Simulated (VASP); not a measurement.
```
FeC
1.0
    3.48246     0.00000     0.00000
   -1.74123     3.01590     0.00000
    0.00000     0.00000     4.85370
Fe C
2 2
Direct
  0.00000   0.00000   0.00000
  0.00000   0.00000   0.50000
  0.33333   0.66667   0.25000
  0.66667   0.33333   0.75000
```
Starting moments (μB, in the order of the record's atoms Fe Fe C C): 4.0 4.0 0.0 0.0.

The base run (VASP): PBE GGA, plane waves, VASP's PBE PAW potentials (set 64). Run with 520 eV cut-off, 7×7×4 Γ-centred mesh, Gaussian smearing of 0.050 eV, potentials Fe C.

The base run took about 80 core-seconds. Times come from single runs on busy shared machines, so they are rough: good to a factor of about 2.

Pressures at a finite cut-off hold a Pulay part. With the base run's potentials it is small: going from 520 to 800 eV moves the pressure from -36.25 to -36.28 GPa. For the other potentials it wasn't tested.

```
setting                                  cost over the base run  electronic steps  bands  pressure (GPa)
---------------------------------------  ----------------------  ----------------  -----  --------------
POTCAR Fe C_s (PBE.64 set)                 within a factor of 2                17     20          -36.23
base run                                              reference                17     20          -36.25
POTCAR Fe_pv C (PBE.64 set)                within a factor of 2                17     26          -36.41
POTCAR Fe_sv C (PBE.64 set)                within a factor of 2                19     28          -37.62
ENCUT = 800, POTCAR Fe C_h (PBE.64 set)    within a factor of 2                17     20          -36.64
ENCUT = 800                                       about 2 times                17     20          -36.28
```

Left out are runs that failed, have no time on record or changed the cell.

The structure was generated: FeC was put into the NiAs type (P6_3/mmc), which need not be its known phase. The cell was not relaxed at this level.
